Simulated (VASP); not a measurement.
All values below come from LDA (Ceperley-Alder, Perdew-Zunger), VASP's LDA PAW potentials (set 64) (plane waves; VASP).

The input files of a VASP run:

POSCAR:
```
ScBi
4.3526090
  0.0000000000   0.7071067031   0.7071067031
  0.7071067031   0.0000000000   0.7071067031
  0.7071067031   0.7071067031   0.0000000000
Sc Bi
1 1
Cartesian
  0.7185957728   0.7098283568   0.7167509315
 -0.0114890697  -0.0027216537  -0.0096442283
```

**INCAR**
```
ALGO=Normal
EDIFF=1E-6
ENCUT=300
ISIF=2
ISMEAR=0
LASPH=T
LCHARG=F
LMAXMIX=4
LREAL=F
LWAVE=F
NELM=100
PREC=Accurate
SIGMA=0.2
SYSTEM=ScBi
```

**KPOINTS**
```
Automatic mesh
0
Gamma
8 8 8
0 0 0
```

POTCAR, in this order: Sc_sv Bi_d (LDA.64 set). Program: vasp_std.

Output of the run:

### OSZICAR
```
       N       E                     dE             d eps       ncg     rms          rms(c)
DAV:   1     0.238858205429E+03    0.23886E+03   -0.10860E+04  9568   0.120E+03
DAV:   2     0.166726947510E+01   -0.23719E+03   -0.23527E+03  9740   0.467E+02
DAV:   3    -0.139800817497E+02   -0.15647E+02   -0.15308E+02 12998   0.129E+02
DAV:   4    -0.143944226701E+02   -0.41434E+00   -0.41054E+00 13454   0.212E+01
DAV:   5    -0.144038156047E+02   -0.93929E-02   -0.93855E-02 14144   0.306E+00    0.656E+00
DAV:   6    -0.126747628490E+02    0.17291E+01   -0.70681E+00 12594   0.240E+01    0.150E+00
DAV:   7    -0.126447536510E+02    0.30009E-01   -0.17433E-01 12544   0.500E+00    0.895E-01
DAV:   8    -0.126324984008E+02    0.12255E-01   -0.43918E-02 12907   0.242E+00    0.213E-01
DAV:   9    -0.126323247681E+02    0.17363E-03   -0.32718E-03 12869   0.911E-01    0.764E-02
DAV:  10    -0.126323175395E+02    0.72285E-05   -0.47100E-04 12370   0.245E-01    0.190E-02
DAV:  11    -0.126323052207E+02    0.12319E-04   -0.97613E-05 13508   0.961E-02    0.960E-03
DAV:  12    -0.126323050328E+02    0.18796E-06   -0.22599E-05 11780   0.525E-02    0.564E-03
DAV:  13    -0.126323043428E+02    0.68994E-06   -0.41422E-06  9862   0.212E-02
   1 F= -.12632304E+02 E0= -.12627323E+02  d E =-.996208E-02
```

OUTCAR:
```
------------------------ aborting loop because EDIFF is reached ----------------------------------------
  FORCE on cell =-STRESS in cart. coord.  units (eV):
  Direction    XX          YY          ZZ          XY          YZ          ZX
  --------------------------------------------------------------------------------------
  Total       -2.5766730     -2.7568280     -2.6336152     -0.0165595     -0.0142276     -0.0582375
  in kB      -70.8004568    -75.7506616    -72.3650848     -0.4550121     -0.3909376     -1.6002182
  external PRESSURE =     -72.9720677 kB  Pullay stress =       0.0000000 kB
  volume of cell :       58.31
      direct lattice vectors                 reciprocal lattice vectors
     0.000000000  3.077759000  3.077759000    -0.162455865  0.162455865  0.162455865
     3.077759000  0.000000000  3.077759000     0.162455865 -0.162455865  0.162455865
     3.077759000  3.077759000  0.000000000     0.162455865  0.162455865 -0.162455865
  FREE ENERGIE OF THE ION-ELECTRON SYSTEM (eV)
  ---------------------------------------------------
  free  energy   TOTEN  =       -12.6323043428 eV

  energy  without entropy=      -12.6223422580  energy(sigma->0) =      -12.62732330
```
(Selected blocks of OUTCAR.)

At this cut-off the stress carries a Pulay error, which pulls relaxed volumes low.

The structure comes from a computed database's ScBi entry (Fm-3m); how it stands against other phases isn't given here. The cell was not relaxed at this level, atoms are displaced from their ideal sites.
